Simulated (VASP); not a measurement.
## The low-index faces of Fe

Aim: compare the low-index faces of Fe at one level of theory.

Calculated with VASP 6.6.1; PBEsol, spin-polarised from a ferromagnetic start (one magnetic atom a cell); plane waves and PAW (Fe), in the first sound run; inputs show where later runs differ.

Most raw output is cut from this account.

## Step 1: Set-up

The structure is cubic, space group Im-3m (No. 229). The conventional cell has a = 2.870 Å, b = 2.870 Å, c = 2.870 Å, α = 90.00°, β = 90.00°, γ = 90.00°. Nearest to Fe lie 8 Fe at 2.49 Å.

## Step 2: The bulk reference, job relaxation, k-mesh 19×19×19

The bulk crystal is relaxed first, so that the slabs are cut at this functional's lattice.

File INCAR:

```
SYSTEM = Fe
PREC = Accurate
ENCUT = 420
EDIFF = 1E-06
NELM = 120
ISMEAR = 1
SIGMA = 0.15
LREAL = .FALSE.
ALGO = Normal
GGA = PS
NBANDS = 12
ISPIN = 2
MAGMOM = 3
LASPH = .TRUE.
LMAXMIX = 4
LORBIT = 11
LWAVE = .FALSE.
LCHARG = .FALSE.
KPAR = 4
IBRION = 2
NSW = 30
ISIF = 3
EDIFFG = -0.01
POTIM = 0.4
```

File POSCAR:

```
Fe
1.0
   -1.4350000000      1.4350000000      1.4350000000
    1.4350000000     -1.4350000000      1.4350000000
    1.4350000000      1.4350000000     -1.4350000000
Fe
1
Direct
    0.0000000000      0.0000000000      0.0000000000
```

File KPOINTS:

```
Automatic mesh
0
Gamma
19 19 19
0 0 0
```

The projector-augmented-wave data sets are Fe (PBE family, release 64).

Command:

```
$ mpirun -np 4 vasp_std
```

Run time: 19 s. Hardware: 4 MPI ranks of Intel Xeon 6975P-C (Granite Rapids), shared host; peak memory 0.57 GiB; 75 s of CPU time.

The cell holds one magnetic atom, so no antiferromagnetic order fits into it. The PAW data sets were made with PBE, which is usual practice but a small mismatch for other functionals. After so large a change of volume the plane waves of the start cell no longer fit, so the final stress carries a basis-set error. The run keeps the 48 symmetry operations of its start, so it cannot find a distortion of lower symmetry.

The steps of the relaxation:

| step | energy less that of the first step (eV) | largest force (eV/Å) | pressure (GPa) | volume (Å³) |
| --- | --- | --- | --- | --- |
| 1 | 0.0000 | 0.0000 | -16.59 | 11.82 |
| 2 | -0.0292 | 0.0000 | 14.01 | 10.22 |
| 3 | -0.0536 | 0.0000 | 0.18 | 10.83 |
| 4 | -0.0536 | 0.0000 | -0.38 | 10.85 |
| 5 | -0.0536 | 0.0000 | -0.26 | 10.85 |
| 6 | -0.0536 | 0.0000 | -0.11 | 10.85 |

| conventional cell, symmetrised | before | after | change |
| --- | --- | --- | --- |
| a (Å) | 2.870 | 2.789 | -2.8 % |
| b (Å) | 2.870 | 2.789 | -2.8 % |
| c (Å) | 2.870 | 2.789 | -2.8 % |
| volume (Å³/atom) | 11.82 | 10.85 | -8.2 % |

Final coordinates:

```
Fe
1.0
    -1.39469    1.39469    1.39469
     1.39469   -1.39469    1.39469
     1.39469    1.39469   -1.39469
Fe
1
Direct
  0.00000 0.00000 0.00000
```

Numbers from this step:

- electronic cycles: 39
- electrons: 8
- free energy (TOTEN): -8.919 eV
- energy at zero smearing: -8.918 eV
- Fermi energy: 6.192 eV
- moment of the cell, from the last line of the log: 2.139 μB
- metallic: yes

Spin moment in the PAW sphere by atom:

| atom | spin moment in the PAW sphere (μB) |
| --- | --- |
| Fe1 | 2.12 |

The run ended after 6 ionic steps, 0.054 eV below its first step, once forces and stress met EDIFFG = -0.01.

Energy at zero smearing: -8.91826 eV.

## Step 3: The bulk reference, job self-consistent run, k-mesh 23×23×23

File INCAR:

```
SYSTEM = Fe
PREC = Normal
ENCUT = 320
EDIFF = 1E-06
NELM = 120
ISMEAR = 1
SIGMA = 0.15
LREAL = .FALSE.
ALGO = Fast
GGA = PS
NBANDS = 12
ISPIN = 2
MAGMOM = 3
LASPH = .TRUE.
LMAXMIX = 4
LORBIT = 11
LWAVE = .FALSE.
LCHARG = .FALSE.
KPAR = 4
```

File POSCAR:

```
Fe
1.0
   -1.3946931114      1.3946931114      1.3946931114
    1.3946931114     -1.3946931114      1.3946931114
    1.3946931114      1.3946931114     -1.3946931114
Fe
1
Direct
    0.0000000000      0.0000000000      0.0000000000
```

File KPOINTS:

```
Automatic mesh
0
Gamma
23 23 23
0 0 0
```

Command:

```
$ mpirun -np 4 vasp_std
```

The job ended after 4 s (4 MPI ranks; peak memory 0.5 GiB; 14 s of CPU time).

This step gave:

```yaml
electronic_cycles: 13
free_energy_toten: -8.928 eV
energy_at_zero_smearing: -8.928 eV
fermi_energy: 6.191 eV
moment_of_the_cell_from_the_last_line_of_the_log: 2.119 μB
```

Energy at zero smearing: -8.92841 eV.

The run ends at a pressure of -1.02 GPa.

## Step 4: Relaxing the slab, 7 atoms, face Fe(110)

This step: PBEsol, spin-polarised from a ferromagnetic start; plane waves and PAW (Fe) (VASP 6.6.1).

System of this step: Fe(110). The cell holds 7 atoms: 7 Fe. Cell: a = 2.789 Å, b = 2.416 Å, c = 26.834 Å, α = 90.0°, β = 90.0°, γ = 54.7°. It derives from Fe. 7 layers of bcc Fe, cut at this functional's lattice. Vacuum lies along c.

All atoms relax at the fixed cell.

File INCAR:

```
SYSTEM = Fe
PREC = Normal
ENCUT = 320
EDIFF = 1E-05
NELM = 120
ISMEAR = 1
SIGMA = 0.15
LREAL = .FALSE.
ALGO = Fast
GGA = PS
NBANDS = 51
ISPIN = 2
MAGMOM = 3 3 3 3 3 3 3
LASPH = .TRUE.
LMAXMIX = 4
LORBIT = 11
LWAVE = .FALSE.
LCHARG = .FALSE.
KPAR = 4
IBRION = 2
NSW = 40
ISIF = 2
EDIFFG = -0.03
POTIM = 0.4
MAXMIX = 40
```

File POSCAR:

```
Fe
1.0
    2.7893862228      0.0000000000      0.0000000000
    1.3946931114      1.9723939135      0.0000000000
    0.0000000000      0.0000000000     26.8343634809
Fe
7
Direct
    0.0000000000      0.0000000000      0.2794923800
    0.5000000000      0.0000000000      0.3529949200
    0.0000000000      0.0000000000      0.4264974600
    0.5000000000      0.0000000000      0.5000000000
    0.0000000000      0.0000000000      0.5735025400
    0.5000000000      0.0000000000      0.6470050800
    0.0000000000      0.0000000000      0.7205076200
```

File KPOINTS:

```
Automatic mesh
0
Gamma
15 15 1
0 0 0
```

Command:

```
$ mpirun -np 4 vasp_std
```

Run time: 1.8 min. Hardware: 4 MPI ranks; peak memory 1.5 GiB.

The magnetic state follows from one typed start and may not be the lowest. The run keeps the 8 symmetry operations of its start, so it cannot find a distortion of lower symmetry.

Relaxation path:

| step | energy less that of the first step (eV) | largest force (eV/Å) |
| --- | --- | --- |
| 1 | 0.0000 | 0.0970 |
| 2 | -0.0012 | 0.0410 |
| 3 | -0.0013 | 0.0237 |

The relaxed structure:

```cif
data_structure
_symmetry_space_group_name_H-M 'P 1'
_symmetry_Int_Tables_number 1
_cell_length_a 2.7894
_cell_length_b 2.4157
_cell_length_c 26.8344
_cell_angle_alpha 90.000
_cell_angle_beta 90.000
_cell_angle_gamma 54.736
_cell_volume 147.64
loop_
_atom_site_label
_atom_site_type_symbol
_atom_site_fract_x
_atom_site_fract_y
_atom_site_fract_z
_atom_site_occupancy
Fe1 Fe 0.00000 0.00000 0.27966 1
Fe2 Fe 0.50000 0.00000 0.35280 1
Fe3 Fe 0.00000 0.00000 0.42668 1
Fe4 Fe 0.50000 0.00000 0.50000 1
Fe5 Fe 0.00000 0.00000 0.57332 1
Fe6 Fe 0.50000 0.00000 0.64720 1
Fe7 Fe 0.00000 0.00000 0.72034 1
```

Numbers from this step:

* electronic cycles: 50
* electrons: 56
* free energy (TOTEN): -60.5148 eV
* energy at zero smearing: -60.5145 eV
* Fermi energy: 0.8949 eV
* moment of the cell, from the last line of the log: 15.65 μB

Spin moment in the PAW sphere by atom:

| atom | spin moment in the PAW sphere (μB) |
| --- | --- |
| Fe1 | 2.43 |
| Fe2 | 2.17 |
| Fe3 | 2.08 |
| Fe4 | 2.07 |
| Fe5 | 2.08 |
| Fe6 | 2.17 |
| Fe7 | 2.43 |

The run ended after 3 ionic steps, 0.001 eV below its first step, once the forces on the free atoms met EDIFFG = -0.03.

## Step 5: Vacuum level and density of states, 7 atoms, face Fe(110)

A static run writes the electrostatic potential without exchange and correlation (LVHAR), which is flat in the vacuum and gives the level to count from. The dipole correction cancels the field that unlike faces would set up across the vacuum.

File INCAR:

```
SYSTEM = Fe
PREC = Normal
ENCUT = 320
EDIFF = 1E-06
NELM = 120
ISMEAR = 1
SIGMA = 0.15
LREAL = .FALSE.
ALGO = Fast
GGA = PS
NBANDS = 51
ISPIN = 2
MAGMOM = 3 3 3 3 3 3 3
LASPH = .TRUE.
LMAXMIX = 4
LORBIT = 11
LWAVE = .FALSE.
LCHARG = .TRUE.
KPAR = 4
IDIPOL = 3
LDIPOL = .TRUE.
DIPOL = 0.5 0.5 0.5
LVHAR = .TRUE.
LVACPOTAV = .TRUE.
NEDOS = 1500
```

File POSCAR:

```
Fe
1.0
    2.7893862228      0.0000000000      0.0000000000
    1.3946931114      1.9723939135      0.0000000000
    0.0000000000      0.0000000000     26.8343634809
Fe
7
Direct
    0.0000000000      0.0000000000      0.2796562758
    0.5000000000      0.0000000000      0.3527974887
    0.0000000000      0.0000000000      0.4266809176
    0.5000000000      0.0000000000      0.5000000000
    0.0000000000      0.0000000000      0.5733190824
    0.5000000000      0.0000000000      0.6472025113
    0.0000000000      0.0000000000      0.7203437242
```

KPOINTS is that of step 4.

Command:

```
$ mpirun -np 4 vasp_std
```

The job ended after 97 s (4 MPI ranks; peak memory 1.5 GiB).

Numbers from this step:

```yaml
electronic_cycles: 41
fermi_energy: 0.8963 eV
dipole_moment: 0, 0, 0 e·Å
vacuum_levels: 5.825, 5.825 eV
work_functions_of_the_upper_and_lower_face: 4.929, 4.929 eV
```

The planar average of the electrostatic potential oscillates, so the rows of the table below give means over windows of 2.01 Å about each position, cut where the curve ends. Its maxima inside the range that stand out by 2 % of the span (Å: eV): 8.5: -1.46, 10.5: -1.35, 12.4: -1.39, 14.4: -1.39, 16.3: -1.35, 18.3: -1.46. Its minima: 7.5: -10.4, 9.5: -10.5, 11.4: -10.5, 13.4: -10.5, 15.4: -10.5, 17.3: -10.5, 19.3: -10.4.

Zero at the Fermi level. The planar average of the electrostatic potential by height; means over each step:

height (Å), planar average of the electrostatic potential (eV) and a bar from the least value:
```
     1.00        4.9 ##############################
     3.01        4.9 ##############################
     5.02        4.7 #############################
     7.03       -4.6 ####
     9.04       -6.2 
    11.05       -6.1 
    13.06       -6.2 
    15.07       -6.2 
    17.08       -6.1 
    19.09       -6.1 
    21.10        3.5 ##########################
    23.11        4.9 ##############################
    25.12        4.9 ##############################
```

Density of states in the PAW spheres, an atom over height of the layer and energy from the Fermi level.

Ten even steps from '0' (0.02 states/eV) to '9' (2.81 states/eV), each cell a mean:
```
2122212
3333333
5433345
8888888
9999999
7666667
4344434
5333335
5555555
4555554
3554553
2222222
2322232
1222221
0111110
0000000
0000000
0000000
0000000
0000000
0000000
0000000
```
Columns: height of the layer (Å) from 7.5 to 19.3; rows upwards: energy from the Fermi level (eV) from -7.9 to 0.5.

Spin density in the ca plane at fractional y = 0.000, with atoms of Fe within 0.2 Å of it.

Ten even steps from '0' (0.0 e/Å³) to '9' (3.4 e/Å³), each cell a mean:
```
00000001563000000016620000000376100000000000
00011000120000100002200001000022000000000000
00144100000002430000000025200000000000000000
00387200000004961000000159510000000000000000
00266100000003641000000047400000000000000000
00022000010001210001100012100010000000000000
00000000342000000014410000000254100000000000
10000001684000000028830000000498200000000000
```
Columns run along c (16.0 Å, from fractional 0.31 to 0.91 of the cell), rows up along a (2.8 Å). Atoms in or near the plane, at fractional coordinates: Fe at (0.35, 0.50), Fe at (0.43, 0.00), Fe at (0.50, 0.50), Fe at (0.57, 0.00), Fe at (0.65, 0.50), Fe at (0.72, 0.00).

Valence density in the ca plane at fractional y = 0.000, with atoms of Fe within 0.2 Å of it. It is the smooth field of the valence electrons, not physical close to the nuclei.

Ten even steps from '0' (0.0 e/Å³) to '9' (7.6 e/Å³), each cell a mean:
```
10000001573000000026620000000376100000000000
00011000121000100002210001000121000000000000
00244100000002531000000035300000000000000000
00498200000015972000000169510000000000000000
00366200000004751000000147410000000000000000
00122000110001210001100012100011000000000000
00000001342000000014410000000244100000000000
10000002794100000038830000000498200000000000
```
Columns run along c (16.0 Å, from fractional 0.31 to 0.91 of the cell), rows up along a (2.8 Å). Atoms in or near the plane, at fractional coordinates: Fe at (0.35, 0.50), Fe at (0.43, 0.00), Fe at (0.50, 0.50), Fe at (0.57, 0.00), Fe at (0.65, 0.50), Fe at (0.72, 0.00).

The map of layer states is cut here 0.5 eV above the Fermi level, so it leaves out the states above that.

The vacuum level lies 4.93 eV above the Fermi level at the upper face; both faces agree, as the slab has next to no dipole.

The program found no field-free point at its default tolerance, and its printed vacuum level lies off the flat part of the planar average, by -0.03 eV at the upper face; the levels here are read from the flat part.

On this mesh the fine structure of the density of states is sampling noise, and high empty states may be cut by the number of bands.

## Step 6: Relaxing the slab, 9 atoms, face Fe(100)

System of this step: Fe(100). The cell holds 9 atoms: 9 Fe. Cell: a = 2.789 Å, b = 2.789 Å, c = 26.158 Å, α = 90.0°, β = 90.0°, γ = 90.0°. It derives from Fe. 9 layers of bcc Fe, cut at this functional's lattice. Vacuum lies along c.

File INCAR:

```
SYSTEM = Fe
PREC = Normal
ENCUT = 320
EDIFF = 1E-05
NELM = 120
ISMEAR = 1
SIGMA = 0.15
LREAL = .FALSE.
ALGO = Fast
GGA = PS
NBANDS = 65
ISPIN = 2
MAGMOM = 3 3 3 3 3 3 3 3 3
LASPH = .TRUE.
LMAXMIX = 4
LORBIT = 11
LWAVE = .FALSE.
LCHARG = .FALSE.
KPAR = 4
IBRION = 2
NSW = 40
ISIF = 2
EDIFFG = -0.03
POTIM = 0.4
MAXMIX = 40
```

File POSCAR:

```
Fe
1.0
    2.7893862228      0.0000000000      0.0000000000
    0.0000000000      2.7893862228      0.0000000000
    0.0000000000      0.0000000000     26.1575448912
Fe
9
Direct
    0.0000000000      0.0000000000      0.2867241600
    0.5000000000      0.5000000000      0.3400431200
    0.0000000000      0.0000000000      0.3933620800
    0.5000000000      0.5000000000      0.4466810400
    0.0000000000      0.0000000000      0.5000000000
    0.5000000000      0.5000000000      0.5533189600
    0.0000000000      0.0000000000      0.6066379200
    0.5000000000      0.5000000000      0.6599568800
    0.0000000000      0.0000000000      0.7132758400
```

File KPOINTS:

```
Automatic mesh
0
Gamma
11 11 1
0 0 0
```

Command:

```
$ mpirun -np 4 vasp_std
```

The job ended after 99 s (4 MPI ranks; peak memory 1.1 GiB; 6.5 min of CPU time).

The run keeps the 16 symmetry operations of its start, so it cannot find a distortion of lower symmetry.

Step by step:

| step | energy less that of the first step (eV) | largest force (eV/Å) |
| --- | --- | --- |
| 1 | 0.0000 | 0.3323 |
| 2 | -0.0100 | 0.1184 |
| 3 | -0.0115 | 0.0321 |
| 4 | -0.0115 | 0.0318 |
| 5 | -0.0116 | 0.0179 |

The atoms that moved most (Å):

| atom | dx | dy | dz | length |
| --- | --- | --- | --- | --- |
| Fe8 | 0.000 | 0.000 | 0.020 | 0.020 |
| Fe2 | 0.000 | 0.000 | -0.020 | 0.020 |
| Fe3 | 0.000 | 0.000 | 0.013 | 0.013 |
| Fe7 | 0.000 | 0.000 | -0.013 | 0.013 |
| Fe1 | 0.000 | 0.000 | 0.011 | 0.011 |
| Fe9 | 0.000 | 0.000 | -0.011 | 0.011 |

The relaxed structure:

```
Fe
1.0
     2.78939    0.00000    0.00000
     0.00000    2.78939    0.00000
     0.00000    0.00000   26.15754
Fe
9
Direct
  0.00000 0.00000 0.28714
  0.50000 0.50000 0.33929
  0.00000 0.00000 0.39386
  0.50000 0.50000 0.44676
  0.00000 0.00000 0.50000
  0.50000 0.50000 0.55324
  0.00000 0.00000 0.60614
  0.50000 0.50000 0.66071
  0.00000 0.00000 0.71286
```

This step gave:

| Item | Value |
| --- | --- |
| electronic cycles | 67 |
| electrons | 72 |
| free energy (TOTEN) | -77.3908 eV |
| energy at zero smearing | -77.3883 eV |
| Fermi energy | 1.014 eV |
| moment of the cell, from the last line of the log | 21.00 μB |

Spin moment in the PAW sphere by atom:

| atom | spin moment in the PAW sphere (μB) |
| --- | --- |
| Fe1 | 2.86 |
| Fe2 | 2.13 |
| Fe3 | 2.21 |
| Fe4 | 2.01 |
| Fe5 | 2.12 |
| Fe6 | 2.01 |
| Fe7 | 2.21 |
| Fe8 | 2.13 |
| Fe9 | 2.86 |

The run ended after 5 ionic steps, 0.012 eV below its first step, once the forces on the free atoms met EDIFFG = -0.03.

## Step 7: Vacuum level and density of states, 9 atoms, face Fe(100)

File INCAR:

```
SYSTEM = Fe
PREC = Normal
ENCUT = 320
EDIFF = 1E-06
NELM = 120
ISMEAR = 1
SIGMA = 0.15
LREAL = .FALSE.
ALGO = Fast
GGA = PS
NBANDS = 65
ISPIN = 2
MAGMOM = 3 3 3 3 3 3 3 3 3
LASPH = .TRUE.
LMAXMIX = 4
LORBIT = 11
LWAVE = .FALSE.
LCHARG = .TRUE.
KPAR = 4
IDIPOL = 3
LDIPOL = .TRUE.
DIPOL = 0.5 0.5 0.5
LVHAR = .TRUE.
LVACPOTAV = .TRUE.
NEDOS = 1500
```

File POSCAR:

```
Fe
1.0
    2.7893862228      0.0000000000      0.0000000000
    0.0000000000      2.7893862228      0.0000000000
    0.0000000000      0.0000000000     26.1575448912
Fe
9
Direct
    0.0000000000      0.0000000000      0.2871439847
    0.5000000000      0.5000000000      0.3392896679
    0.0000000000      0.0000000000      0.3938564647
    0.5000000000      0.5000000000      0.4467619631
    0.0000000000      0.0000000000      0.5000000000
    0.5000000000      0.5000000000      0.5532380369
    0.0000000000      0.0000000000      0.6061435353
    0.5000000000      0.5000000000      0.6607103321
    0.0000000000      0.0000000000      0.7128560153
```

KPOINTS is that of step 6.

Command:

```
$ mpirun -np 4 vasp_std
```

Elapsed: 71 s, on 4 MPI ranks; peak memory 1.1 GiB.

This step gave:

| Item | Value |
| --- | --- |
| electronic cycles | 47 |
| vacuum levels | 5.043, 5.043 eV |
| work functions of the upper and lower face | 4.029, 4.029 eV |

The planar average of the electrostatic potential oscillates, so the rows of the table below give means over windows of 1.31 Å about each position, cut where the curve ends. Its maxima inside the range that stand out by 2 % of the span (Å: eV): 8.3: -5.97, 9.6: -5.26, 11.0: -5.69, 12.3: -5.60, 13.8: -5.60, 15.2: -5.69, 16.6: -5.26, 17.9: -5.97. Its minima: 7.5: -6.99, 8.8: -6.99, 10.4: -6.94, 11.7: -6.92, 13.1: -6.98, 14.5: -6.92, 15.8: -6.94, 17.3: -6.99, 18.6: -6.99.

Zero at the Fermi level. Table of planar average of the electrostatic potential by height; means over each step:

height (Å), planar average of the electrostatic potential (eV) and a bar from the least value:
```
     0.66       4.03 ##############################
     1.97       4.03 ##############################
     3.28       4.03 ##############################
     4.58       3.99 ##############################
     5.90       3.02 ###########################
     7.21      -4.58 #####
     8.52      -6.40 
     9.82      -5.99 #
    11.13      -6.21 #
    12.45      -6.16 #
    13.76      -6.16 #
    15.06      -6.21 #
    16.38      -5.98 #
    17.69      -6.40 
    19.00      -4.33 ######
    20.31       3.12 ###########################
    21.62       3.99 ##############################
    22.93       4.03 ##############################
    24.24       4.03 ##############################
    25.55       4.03 ##############################
```

Density of states in the PAW spheres, an atom over height of the layer and energy from the Fermi level.

Values in states/eV, 22 rows by 9 columns, each cell a mean:
```
1.27 0.44 0.74 0.51 0.75 0.51 0.74 0.44 1.27
1.68 0.92 0.98 1.11 0.89 1.11 0.98 0.92 1.68
0.89 1.39 1.01 1.07 1.01 1.07 1.01 1.39 0.89
1.17 2.30 2.22 2.46 2.42 2.46 2.22 2.30 1.17
1.76 2.84 2.80 3.01 2.66 3.01 2.80 2.84 1.76
2.25 2.21 1.82 1.63 1.76 1.63 1.82 2.21 2.25
1.53 1.08 1.35 1.23 1.42 1.23 1.35 1.08 1.53
2.04 1.04 1.06 1.08 0.94 1.08 1.06 1.04 2.04
2.03 1.38 1.48 1.50 1.65 1.50 1.48 1.38 2.03
1.38 1.17 1.53 1.44 1.49 1.44 1.53 1.17 1.38
1.31 1.28 1.44 1.40 1.46 1.40 1.44 1.28 1.31
0.90 0.94 0.75 0.72 0.74 0.72 0.75 0.94 0.90
0.84 0.89 0.83 0.79 0.84 0.79 0.83 0.89 0.84
0.43 0.66 0.79 0.73 0.74 0.73 0.79 0.66 0.43
0.20 0.36 0.47 0.47 0.49 0.47 0.47 0.36 0.20
0.12 0.20 0.20 0.21 0.21 0.21 0.20 0.20 0.12
0.08 0.14 0.14 0.14 0.15 0.14 0.14 0.14 0.08
0.06 0.11 0.11 0.10 0.11 0.10 0.11 0.11 0.06
0.05 0.10 0.10 0.09 0.10 0.09 0.10 0.10 0.05
0.03 0.07 0.08 0.08 0.08 0.08 0.08 0.07 0.03
0.02 0.06 0.07 0.06 0.05 0.06 0.07 0.06 0.02
0.02 0.04 0.06 0.06 0.06 0.06 0.06 0.04 0.02
```
Columns: height of the layer (Å) from 7.5 to 18.6; rows upwards: energy from the Fermi level (eV) from -7.9 to 0.5.

Spin density in the ca plane at fractional y = 0.000, with atoms of Fe within 0.2 Å of it.

Values in e/Å³, 5 rows by 16 columns, each cell a mean:
```
1.2 0.0 1.3 0.5 0.1 1.5 0.2 0.2 1.5 0.1 0.7 1.5 0.1 0.0 0.0 0.0
0.1 0.0 0.1 0.0 0.0 0.1 0.0 0.0 0.1 0.0 0.0 0.1 0.0 0.0 0.0 0.0
0.0 0.0 0.0 0.0 0.0 0.0 0.0 0.0 0.0 0.0 0.0 0.0 0.0 0.0 0.0 0.0
0.3 0.0 0.3 0.1 0.0 0.4 0.0 0.0 0.4 0.0 0.1 0.4 0.0 0.0 0.0 0.0
1.7 0.0 1.8 0.8 0.1 2.2 0.3 0.4 2.2 0.1 1.0 2.2 0.1 0.0 0.0 0.0
```
Columns run along c (16.0 Å, from fractional 0.29 to 0.90 of the cell), rows up along a (2.8 Å). Atoms in or near the plane, at fractional coordinates: Fe at (0.39, 0.00), Fe at (0.50, 0.00), Fe at (0.61, 0.00), Fe at (0.71, 0.00).

Valence density in the ca plane at fractional y = 0.000, with atoms of Fe within 0.2 Å of it. It is the smooth field of the valence electrons, not physical close to the nuclei.

Ten even steps from '0' (0.0 e/Å³) to '9' (7.5 e/Å³), each cell a mean:
```
72000037510001574000026620000375100000000000
21000012100000121000002210000121000000000000
00000000000000000000000000000000000000000000
00000000000000000000000000000000000000000000
00000000000000000000000000000000000000000000
10000001100000010000001100000010000000000000
41000025410001352000014420000254100000000000
93000049720001695100028830001497200000000000
```
Columns run along c (16.0 Å, from fractional 0.29 to 0.90 of the cell), rows up along a (2.8 Å). Atoms in or near the plane, at fractional coordinates: Fe at (0.39, 0.00), Fe at (0.50, 0.00), Fe at (0.61, 0.00), Fe at (0.71, 0.00).

The map of layer states is cut here 0.5 eV above the Fermi level, so it leaves out the states above that.

The vacuum level lies 4.03 eV above the Fermi level at the upper face; both faces agree, as the slab has next to no dipole.

The program found no field-free point at its default tolerance, but its printed level agrees with the flat part of the planar average.

On this mesh the fine structure of the density of states is sampling noise, and high empty states may be cut by the number of bands.

(Part 1 of 2 ends here.)

[Lines on the potential files, build, host, timing and source positions are cut from VASP's logs without a mark.]

[Logs are printed without paths, hosts, clocks, repeated set-up lines and the standing remarks that a program may print on its own settings, such as how far it seeks lower states.]

[Hosts, paths, dates, database ids (printed as entryN), source tags and the programs' standing remarks are cut or masked in the printed files.]

[Runs that stopped without an error message from VASP are left out.]

[In band tables of VASP the shares of atoms and orbitals are scaled to a sum of 1 inside the atoms' spheres.]
